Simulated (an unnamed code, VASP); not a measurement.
# Cross-check of PdS2 between VASP and the unnamed code, part 2 of 3

Wanted: the spread between two codes on one cell, functional and k mesh. The cell is taken from a series of runs on this material, whose earlier steps may have relaxed, scaled, displaced or heated it; both programs get it as it stands.

VASP 6.6.1 and the unnamed code.

So far: The structure; the unnamed code: zone-centre phonons, PBE, pair 1.

## (3) VASP: zone-centre phonons, PBE, pair 1

Level of this step: PBE; plane waves and PAW (Pd, S) (VASP).

The same cell, functional, mesh and smearing now go to VASP, with its own data sets.

Lines of VASP's logs that name or quote its potential files are left out.

File INCAR:

```
SYSTEM = PdS2
PREC = Accurate
ENCUT = 500
EDIFF = 1E-08
NELM = 120
ISMEAR = 1
SIGMA = 0.2
LREAL = .FALSE.
ALGO = Normal
GGA = PE
NBANDS = 17
LASPH = .TRUE.
LORBIT = 11
LWAVE = .FALSE.
LCHARG = .FALSE.
ISIF = 2
IBRION = 8
GGA_COMPAT = .FALSE.
NELMDL = -8
KPAR = 2
```

File POSCAR:

```
PdS2
1.0
    3.9077347186      0.0000000000      0.0000000000
   -1.9538673593      3.4180395129      0.0000000000
    0.0000000000      0.0000000000     30.0000000000
Pd S
1 2
Direct
    0.3423784077      0.6847568155      0.3333333333
    0.6621441294      0.3242882589      0.3679222881
    0.6621441294      0.3242882589      0.2987443784
```

File KPOINTS:

```
Automatic mesh
0
Gamma
12 12 1
0 0 0
```

The projector-augmented-wave data sets are Pd and S (PBE family, release 64).

On the command line:

```bash
$ mpirun -np 2 vasp_std
```

Numbers of over 12 decimals in the logs are rounded to 6 here.

What it wrote:

```text
[banner, memory and clock lines left out]
running    2 mpi-ranks, on    1 nodes
 distrk:  each k-point on    1 cores,    2 groups
 distr:  one band on    1 cores,    1 groups

 POSCAR found type information on POSCAR PdS
 POSCAR found :  2 types and       3 ions
 LDA part: xc-table for (Slater+PW92), standard interpolation
 POSCAR, INCAR and KPOINTS ok, starting setup
 FFT: planning ... GRIDC
 FFT: planning ... GRID_SOFT
 FFT: planning ... GRID
 WAVECAR not read
 entering main loop
       N       E                     dE             d eps       ncg     rms          rms(c)
DAV:   1     0.175291297638E+03    0.17529E+03   -0.64977E+03  1462   0.858E+02
DAV:   2     0.866198039894E+01   -0.16663E+03   -0.15809E+03  2324   0.162E+02
DAV:   3    -0.130135677560E+02   -0.21676E+02   -0.21288E+02  1926   0.731E+01
DAV:   4    -0.135176129934E+02   -0.50405E+00   -0.50021E+00  1907   0.131E+01
DAV:   5    -0.135306699836E+02   -0.13057E-01   -0.13033E-01  2227   0.203E+00
DAV:   6    -0.135310829221E+02   -0.41294E-03   -0.41293E-03  2304   0.345E-01
DAV:   7    -0.135310927462E+02   -0.98241E-05   -0.98243E-05  2273   0.396E-02
DAV:   8    -0.135310930454E+02   -0.29918E-06   -0.29942E-06  2345   0.568E-03    0.155E+01
DAV:   9    -0.133707959927E+02    0.16030E+00   -0.10466E+00  2031   0.985E+00    0.959E+00
DAV:  10    -0.135105202612E+02   -0.13972E+00   -0.17749E+00  1908   0.137E+01    0.339E+00
DAV:  11    -0.132807510085E+02    0.22977E+00   -0.86693E-01  1714   0.881E+00    0.313E-01
DAV:  12    -0.132820195928E+02   -0.12686E-02   -0.39572E-02  2190   0.111E+00    0.240E-01
DAV:  13    -0.132804953846E+02    0.15242E-02   -0.29340E-03  1964   0.475E-01    0.147E-01
DAV:  14    -0.132800976721E+02    0.39771E-03   -0.97782E-04  1994   0.318E-01    0.514E-02
[...]
DAV:  24    -0.132810715963E+02   -0.28905E-05   -0.60762E-08  2168   0.106E-03    0.635E-04
DAV:  25    -0.132810739302E+02   -0.23339E-05   -0.41098E-08  2019   0.702E-04    0.261E-04
DAV:  26    -0.132810749600E+02   -0.10298E-05   -0.75178E-09  1829   0.609E-04    0.114E-04
DAV:  27    -0.132810753537E+02   -0.39373E-06   -0.73742E-10  1809   0.179E-04    0.753E-05
DAV:  28    -0.132810756666E+02   -0.31287E-06   -0.84753E-10  1569   0.150E-04    0.495E-05
DAV:  29    -0.132810757048E+02   -0.38238E-07    0.17604E-10  1776   0.838E-05    0.394E-05
DAV:  30    -0.132810757315E+02   -0.26628E-07    0.12987E-10  1807   0.805E-05    0.890E-06
DAV:  31    -0.132810757361E+02   -0.46473E-08    0.32592E-10  1208   0.288E-05
   1 F= -.13281076E+02 E0= -.13282321E+02  d E =0.373533E-02
 Linear response reoptimize wavefunctions to high precision
DAV:   1    -0.132810757375E+02   -0.14079E-08    0.35200E-10  1769   0.963E-06
DAV:   2    -0.132810757375E+02    0.21828E-10    0.35231E-10  1416   0.311E-06
 Linear response DOF=           6
 Linear response progress:
  Degree of freedom:   1/  6
       N       E                     dE             d eps       ncg     rms          rms(c)
RMM:   1    -0.267228638737E+00   -0.26723E+00   -0.28941E-01  4635   0.332E+00
RMM:   2    -0.262834986453E+00    0.43937E-02   -0.86635E-03  3919   0.546E-01    0.201E-01
RMM:   3    -0.263226905566E+00   -0.39192E-03   -0.23380E-04  3877   0.970E-02    0.122E-01
RMM:   4    -0.264104456007E+00   -0.87755E-03   -0.21272E-04  4216   0.882E-02    0.227E-02
RMM:   5    -0.264087280548E+00    0.17175E-04   -0.60204E-06  4293   0.170E-02    0.105E-02
RMM:   6    -0.264059995009E+00    0.27286E-04   -0.11762E-06  4410   0.800E-03    0.143E-03
RMM:   7    -0.264054599064E+00    0.53959E-05    0.38064E-08  4448   0.249E-03    0.873E-04
RMM:   8    -0.264051218404E+00    0.33807E-05    0.27482E-07  4581   0.102E-03    0.391E-04
RMM:   9    -0.264049460098E+00    0.17583E-05    0.24378E-07  4612   0.301E-04    0.837E-05
RMM:  10    -0.264050023736E+00   -0.56364E-06    0.45456E-08  4677   0.117E-04    0.470E-05
RMM:  11    -0.264049946245E+00    0.77491E-07    0.47145E-08  4572   0.654E-05    0.135E-05
RMM:  12    -0.264050121818E+00   -0.17557E-06    0.92021E-09  4620   0.256E-05    0.234E-06
RMM:  13    -0.264050131664E+00   -0.98464E-08    0.10700E-08  4730   0.132E-05    0.882E-07
 first order change of Fermi-energy  -0.10802E-02
 force on displaced ion       1 direction 1 :   3.181  -0.027   0.000
 Linear response progress:
  Degree of freedom:   2/  6
       N       E                     dE             d eps       ncg     rms          rms(c)
RMM:   1    -0.265608039454E+00   -0.26561E+00   -0.28651E-01  2690   0.331E+00
RMM:   2    -0.259428746393E+00    0.61793E-02   -0.93238E-03  2288   0.565E-01    0.215E-01
RMM:   3    -0.259902316407E+00   -0.47357E-03   -0.38907E-04  2254   0.120E-01    0.135E-01
RMM:   4    -0.260601820146E+00   -0.69950E-03   -0.32641E-04  2504   0.115E-01    0.570E-02
RMM:   5    -0.260809956202E+00   -0.20814E-03   -0.12847E-04  2501   0.683E-02    0.138E-02
RMM:   6    -0.260772849320E+00    0.37107E-04   -0.28433E-06  2548   0.101E-02    0.591E-03
RMM:   7    -0.260757261072E+00    0.15588E-04   -0.40148E-07  2660   0.377E-03    0.901E-04
RMM:   8    -0.260754345986E+00    0.29151E-05   -0.27489E-08  2652   0.998E-04    0.415E-04
RMM:   9    -0.260752313771E+00    0.20322E-05   -0.75180E-09  2690   0.388E-04    0.116E-04
RMM:  10    -0.260752784330E+00   -0.47056E-06   -0.72352E-10  2715   0.180E-04    0.428E-05
[...]
RMM:   1    -0.278293891274E+00   -0.27829E+00   -0.26026E-01  2690   0.315E+00
RMM:   2    -0.273954886724E+00    0.43390E-02   -0.69943E-03  2383   0.517E-01    0.200E-01
RMM:   3    -0.274064482945E+00   -0.10960E-03   -0.33478E-04  2490   0.112E-01    0.112E-01
RMM:   4    -0.274250129625E+00   -0.18565E-03   -0.12002E-04  2555   0.607E-02    0.473E-02
RMM:   5    -0.274454006428E+00   -0.20388E-03   -0.49800E-05  2559   0.380E-02    0.770E-03
RMM:   6    -0.274454318997E+00   -0.31257E-06   -0.11641E-06  2631   0.707E-03    0.432E-03
RMM:   7    -0.274454819594E+00   -0.50060E-06   -0.11947E-07  2605   0.309E-03    0.805E-04
RMM:   8    -0.274456493136E+00   -0.16735E-05   -0.78467E-08  2574   0.939E-04    0.557E-04
RMM:   9    -0.274457224584E+00   -0.73145E-06   -0.45133E-08  2602   0.559E-04    0.101E-04
RMM:  10    -0.274457486926E+00   -0.26234E-06   -0.14571E-07  2696   0.135E-04    0.636E-05
RMM:  11    -0.274457980433E+00   -0.49351E-06   -0.81209E-08  2756   0.258E-04    0.282E-05
RMM:  12    -0.274458090141E+00   -0.10971E-06   -0.13444E-07  2877   0.143E-04    0.208E-05
RMM:  13    -0.274458071895E+00    0.18246E-07    0.15632E-07  2863   0.144E-04    0.116E-05
RMM:  14    -0.274458063521E+00    0.83737E-08    0.12077E-07  2903   0.556E-05    0.883E-06
RMM:  15    -0.274458075279E+00   -0.11758E-07   -0.19169E-08  2865   0.534E-05    0.481E-06
RMM:  16    -0.274458081953E+00   -0.66741E-08    0.18216E-08  2909   0.253E-05    0.315E-06
 first order change of Fermi-energy   0.65484E-03
 force on displaced ion       1 direction 3 :  -0.000  -0.006  -2.601
 Linear response progress:
  Degree of freedom:   4/  6
       N       E                     dE             d eps       ncg     rms          rms(c)
RMM:   1    -0.107867923492E+00   -0.10787E+00   -0.26003E-02  6145   0.198E+00
RMM:   2    -0.101577197690E+00    0.62907E-02   -0.58309E-03  4192   0.427E-01    0.130E-01
RMM:   3    -0.101504907583E+00    0.72290E-04   -0.28675E-04  4021   0.955E-02    0.713E-02
RMM:   4    -0.101602562850E+00   -0.97655E-04   -0.59348E-05  4315   0.450E-02    0.162E-02
RMM:   5    -0.101667728502E+00   -0.65166E-04   -0.27597E-06  4539   0.111E-02    0.512E-03
RMM:   6    -0.101679608285E+00   -0.11880E-04    0.78752E-07  4563   0.412E-03    0.100E-03
RMM:   7    -0.101678588335E+00    0.10199E-05    0.49417E-07  4650   0.128E-03    0.612E-04
RMM:   8    -0.101677512430E+00    0.10759E-05    0.25538E-07  4557   0.671E-04    0.194E-04
RMM:   9    -0.101677485725E+00    0.26705E-07    0.25096E-08  4680   0.194E-04    0.687E-05
RMM:  10    -0.101677743184E+00   -0.25746E-06   -0.75267E-08  4619   0.789E-05    0.296E-05
RMM:  11    -0.101677943646E+00   -0.20046E-06    0.46861E-08  4522   0.670E-05    0.123E-05
RMM:  12    -0.101677891962E+00    0.51684E-07    0.38446E-08  4778   0.275E-05    0.512E-06
RMM:  13    -0.101677875372E+00    0.16590E-07   -0.18009E-08  4451   0.226E-05    0.138E-06
RMM:  14    -0.101677883854E+00   -0.84811E-08   -0.19414E-08  4685   0.176E-05    0.556E-07
 first order change of Fermi-energy   0.60045E-03
 force on displaced ion       2 direction 1 :  -0.443  -0.016   0.004
 Linear response progress:
  Degree of freedom:   5/  6
       N       E                     dE             d eps       ncg     rms          rms(c)
RMM:   1    -0.107672899779E+00   -0.10767E+00   -0.19206E-02  3583   0.200E+00
RMM:   2    -0.101002122490E+00    0.66708E-02   -0.57233E-03  2463   0.435E-01    0.138E-01
RMM:   3    -0.101002723795E+00   -0.60131E-06   -0.27811E-04  2412   0.978E-02    0.764E-02
RMM:   4    -0.101091532733E+00   -0.88809E-04   -0.82356E-05  2553   0.593E-02    0.266E-02
RMM:   5    -0.101120776274E+00   -0.29244E-04   -0.41072E-05  2618   0.335E-02    0.910E-03
RMM:   6    -0.101134276342E+00   -0.13500E-04   -0.14575E-06  2653   0.776E-03    0.311E-03
RMM:   7    -0.101133889857E+00    0.38649E-06    0.19572E-07  2646   0.276E-03    0.114E-03
RMM:   8    -0.101133449934E+00    0.43992E-06   -0.33205E-08  2710   0.878E-04    0.539E-04
RMM:   9    -0.101133126287E+00    0.32365E-06    0.30542E-08  2624   0.582E-04    0.108E-04
RMM:  10    -0.101133032119E+00    0.94169E-07   -0.10850E-08  2725   0.158E-04    0.486E-05
RMM:  11    -0.101133009228E+00    0.22891E-07   -0.21206E-08  2724   0.899E-05    0.139E-05
RMM:  12    -0.101133028953E+00   -0.19725E-07   -0.14019E-08  2800   0.389E-05    0.808E-06
RMM:  13    -0.101133040453E+00   -0.11500E-07    0.23877E-08  2803   0.411E-05    0.354E-06
RMM:  14    -0.101133036968E+00    0.34858E-08    0.43519E-08  2853   0.245E-05    0.221E-06
 first order change of Fermi-energy   0.53316E-01
 force on displaced ion       2 direction 2 :  -0.000  -2.880  -0.745
 Linear response progress:
  Degree of freedom:   6/  6
       N       E                     dE             d eps       ncg     rms          rms(c)
RMM:   1    -0.134960207933E+00   -0.13496E+00   -0.11264E-03  3449   0.191E+00
RMM:   2    -0.132365286135E+00    0.25949E-02   -0.33581E-03  2467   0.347E-01    0.476E-01
RMM:   3    -0.132475577877E+00   -0.11029E-03   -0.54779E-04  2588   0.134E-01    0.275E-01
RMM:   4    -0.132717948728E+00   -0.24237E-03   -0.56926E-04  2599   0.126E-01    0.840E-02
RMM:   5    -0.132648774793E+00    0.69174E-04   -0.23215E-04  2597   0.885E-02    0.153E-02
RMM:   6    -0.132587348057E+00    0.61427E-04   -0.17248E-05  2704   0.230E-02    0.710E-03
RMM:   7    -0.132576844574E+00    0.10503E-04   -0.17514E-06  2634   0.665E-03    0.294E-03
RMM:   8    -0.132587534614E+00   -0.10690E-04   -0.21904E-07  2618   0.239E-03    0.998E-04
RMM:   9    -0.132589222435E+00   -0.16878E-05   -0.49089E-08  2680   0.819E-04    0.278E-04
RMM:  10    -0.132589970113E+00   -0.74768E-06   -0.59103E-08  2688   0.464E-04    0.159E-04
RMM:  11    -0.132592347930E+00   -0.23778E-05   -0.43581E-08  2753   0.349E-04    0.997E-05
RMM:  12    -0.132593947186E+00   -0.15993E-05   -0.66228E-08  2840   0.404E-04    0.566E-05
RMM:  13    -0.132594727954E+00   -0.78077E-06   -0.11596E-07  2843   0.281E-04    0.339E-05
RMM:  14    -0.132595160659E+00   -0.43271E-06   -0.15556E-07  2864   0.180E-04    0.161E-05
RMM:  15    -0.132595246289E+00   -0.85630E-07   -0.50687E-08  2877   0.132E-04    0.103E-05
RMM:  16    -0.132595285009E+00   -0.38720E-07   -0.47120E-08  2883   0.856E-05    0.448E-06
RMM:  17    -0.132595293768E+00   -0.87593E-08   -0.19729E-08  2871   0.463E-05    0.325E-06
 first order change of Fermi-energy  -0.91958E+00
 force on displaced ion       2 direction 3 :  -0.000  -0.746 -14.273
 Linear response finished
```

OUTCAR, selected parts (step 3):

```text
ion  position               nearest neighbor table
   1  0.342  0.685  0.333-   2 2.42   3 2.42   2 2.53   2 2.53   3 2.53   3 2.53
   2  0.662  0.324  0.368-   3 2.08   1 2.42   1 2.53   1 2.53
   3  0.662  0.324  0.299-   2 2.08   1 2.42   1 2.53   1 2.53

  LATTYP: Found a base centered orthorhombic cell.
 ALAT       =     3.9077347186
 B/A-ratio  =     1.7493713156
 C/A-ratio  =     7.6770820335

 Subroutine GETGRP returns: Found  4 space group operations
 (whereof  2 operations were pure point group operations)

The static configuration has the point symmetry C_1h.
 The point group associated with its full space group is C_2v.

 Found     43 irreducible k-points:

   k-points           NKPTS =     43   k-points in BZ     NKDIM =     43   number of bands    NBANDS=     17

   dimension x,y,z NGX =    28 NGY =   30 NGZ =  224
   dimension x,y,z NGXF=    56 NGYF=   60 NGZF=  448

   ENCUT  =  500.0 eV  36.75 Ry    6.06 a.u.   7.12  7.18 54.70*2*pi/ulx,y,z

   NELECT =      22.0000    total number of electrons

 k-points in reciprocal lattice and weights: Automatic mesh
   0.00000000  0.00000000  0.00000000       0.007
   0.08333333  0.00000000  0.00000000       0.028
   0.16666667  0.00000000  0.00000000       0.028
   0.25000000  0.00000000  0.00000000       0.028
   0.33333333  0.00000000  0.00000000       0.028
   0.41666667  0.00000000  0.00000000       0.028
   0.50000000  0.00000000  0.00000000       0.014
   0.00000000  0.08333333  0.00000000       0.014
   0.08333333  0.08333333  0.00000000       0.028
[...]
0.16666667  0.41666667  0.00000000       0.014
   0.00000000  0.50000000  0.00000000       0.007

 average (electrostatic) potential at core
       1 -83.5424       2 -95.8378       3 -95.8378

  Total       -0.4907298     -0.1248271     -0.2942677      0.0000000      0.0000000      0.0000000
  in kB       -1.9621381     -0.4991097     -1.1766023      0.0000000      0.0000000      0.0000000
  external PRESSURE =      -1.2126167 kB  Pullay stress =       0.0000000 kB

  energy-cutoff  :      500.00
  volume of cell :      400.70
      direct lattice vectors                 reciprocal lattice vectors
     3.907734719  0.000000000  0.000000000     0.255902734  0.146282686  0.000000000
    -1.953867359  3.418039513  0.000000000     0.000000000  0.292565372  0.000000000
     0.000000000  0.000000000 30.000000000     0.000000000  0.000000000  0.033333333

 POSITION                                       TOTAL-FORCE (eV/Angst)
 -----------------------------------------------------------------------------------
     -0.00000      2.34053     10.00000         0.000000      0.003884      0.000000
      1.95387      1.10843     11.03767         0.000000     -0.001942     -0.130838
      1.95387      1.10843      8.96233         0.000000     -0.001942      0.130838
 -----------------------------------------------------------------------------------
    total drift:                               -0.000013      0.000070     -0.000033

 Eigenvectors and eigenvalues of the dynamical matrix
 ----------------------------------------------------

   1 f  =   14.418784 THz    90.595895 2PiTHz  480.958880 cm-1    59.631274 meV
             X         Y         Z           dx          dy          dz
     -0.000000  2.340526 10.000000    -0.000000    0.019656    0.000000
      1.953867  1.108430 11.037669     0.000000   -0.017871   -0.706744
      1.953867  1.108430  8.962331    -0.000000   -0.017871    0.706744

   2 f  =    5.701695 THz    35.824807 2PiTHz  190.188076 cm-1    23.580306 meV
             X         Y         Z           dx          dy          dz
     -0.000000  2.340526 10.000000    -0.000000    0.000000    0.279968
      1.953867  1.108430 11.037669     0.000000   -0.629324   -0.254480
      1.953867  1.108430  8.962331    -0.000000    0.629324   -0.254480

   3 f  =    5.007749 THz    31.464615 2PiTHz  167.040526 cm-1    20.710376 meV
             X         Y         Z           dx          dy          dz
     -0.000000  2.340526 10.000000     0.000000   -0.612657    0.000000
      1.953867  1.108430 11.037669    -0.000000    0.558402   -0.022640
      1.953867  1.108430  8.962331     0.000000    0.558402    0.022640

   4 f  =    4.353245 THz    27.352245 2PiTHz  145.208620 cm-1    18.003566 meV
             X         Y         Z           dx          dy          dz
     -0.000000  2.340526 10.000000     0.000000    0.000000   -0.000000
      1.953867  1.108430 11.037669    -0.707107   -0.000000   -0.000000
      1.953867  1.108430  8.962331     0.707107   -0.000000   -0.000000

   5 f  =    3.384901 THz    21.267959 2PiTHz  112.908137 cm-1    13.998819 meV
             X         Y         Z           dx          dy          dz
     -0.000000  2.340526 10.000000     0.000000   -0.000000   -0.546801
      1.953867  1.108430 11.037669     0.000000   -0.322415    0.496541
      1.953867  1.108430  8.962331     0.000000    0.322415    0.496541

   6 f  =    0.006950 THz     0.043666 2PiTHz    0.231815 cm-1     0.028741 meV
             X         Y         Z           dx          dy          dz
     -0.000000  2.340526 10.000000     0.790884    0.000000   -0.000000
      1.953867  1.108430 11.037669     0.432725    0.000000   -0.000000
      1.953867  1.108430  8.962331     0.432725    0.000000   -0.000000

   7 f/i=    0.001567 THz     0.009844 2PiTHz    0.052262 cm-1     0.006480 meV
             X         Y         Z           dx          dy          dz
     -0.000000  2.340526 10.000000     0.000000   -0.790105   -0.000000
      1.953867  1.108430 11.037669     0.000000   -0.433437   -0.000027
      1.953867  1.108430  8.962331     0.000000   -0.433437    0.000027

   8 f/i=    0.005207 THz     0.032715 2PiTHz    0.173679 cm-1     0.021533 meV
             X         Y         Z           dx          dy          dz
     -0.000000  2.340526 10.000000     0.000000   -0.000000    0.789067
      1.953867  1.108430 11.037669     0.000000   -0.000135    0.434381
      1.953867  1.108430  8.962331     0.000000    0.000135    0.434381

   9 f/i=    4.416354 THz    27.748770 2PiTHz  147.313712 cm-1    18.264564 meV
             X         Y         Z           dx          dy          dz
     -0.000000  2.340526 10.000000     0.611966   -0.000000    0.000000
      1.953867  1.108430 11.037669    -0.559240   -0.000000   -0.000000
      1.953867  1.108430  8.962331    -0.559240    0.000000   -0.000000

 ELASTIC MODULI CONTR FROM IONIC RELAXATION (kBar)
 Direction    XX          YY          ZZ          XY          YZ          ZX
 --------------------------------------------------------------------------------
 XX         -31.9427     14.4799    -59.2730      0.0000     -0.0000     -0.0000
 YY          14.4799    -91.1008    -76.7094     -0.0000      0.0000      0.0000
 ZZ         -59.2730    -76.7094   -236.8965      0.0000     -0.0000      0.0000
 XY           0.0000     -0.0000      0.0000     -0.0000     -0.0000     -0.0000
 YZ          -0.0000     -0.0000     -0.0000     -0.0000    -34.7475      0.0000
 ZX          -0.0000      0.0000      0.0000     -0.0000      0.0000    -18.1511
 --------------------------------------------------------------------------------
```

Energies printed during the response cycles are not total energies of the cell.

## (4) Comparison

Known differences besides the potentials themselves: the unnamed code cuts the interaction across the vacuum, VASP repeats the sheet without a dipole correction; the data sets hold 30 valence electrons in the unnamed code (on its PAW soft_1 files) and 22 in VASP; the cutoff is 420 eV in the unnamed code and 500 eV in VASP. Total energies have different zeros and are not compared.

Compared:

```
                                              quantity  unnamed   VASP  difference
optical mode 1 (imaginary, printed as negative) (cm⁻¹)  -146.8  -147.3        +0.6
                                 optical mode 2 (cm⁻¹)   112.0   112.9     -0.84 %
                                 optical mode 3 (cm⁻¹)   141.8   145.2     -2.33 %
                                 optical mode 4 (cm⁻¹)   168.0   167.0     +0.57 %
                                 optical mode 5 (cm⁻¹)   187.7   190.2     -1.31 %
                                 optical mode 6 (cm⁻¹)   489.9   481.0     +1.85 %
```

Modes are paired by rising frequency, not by their patterns, so a pair may set unlike modes beside each other; they are those without the splitting of longitudinal modes. Where the cell holds vacuum, a pressure given here is an average over it and none of the material.

(Part 2 of 3 ends here.)

[Lines on the potential files, build, host, timing and source positions are cut from VASP's logs without a mark.]

[Logs are printed without paths, hosts, clocks, repeated set-up lines and the standing remarks that a program may print on its own settings, such as how far it seeks lower states.]

[Hosts, paths, dates, database ids (printed as entryN), source tags and the programs' standing remarks are cut or masked in the printed files.]

[VASP runs that did not converge can be left out without a line of their own.]
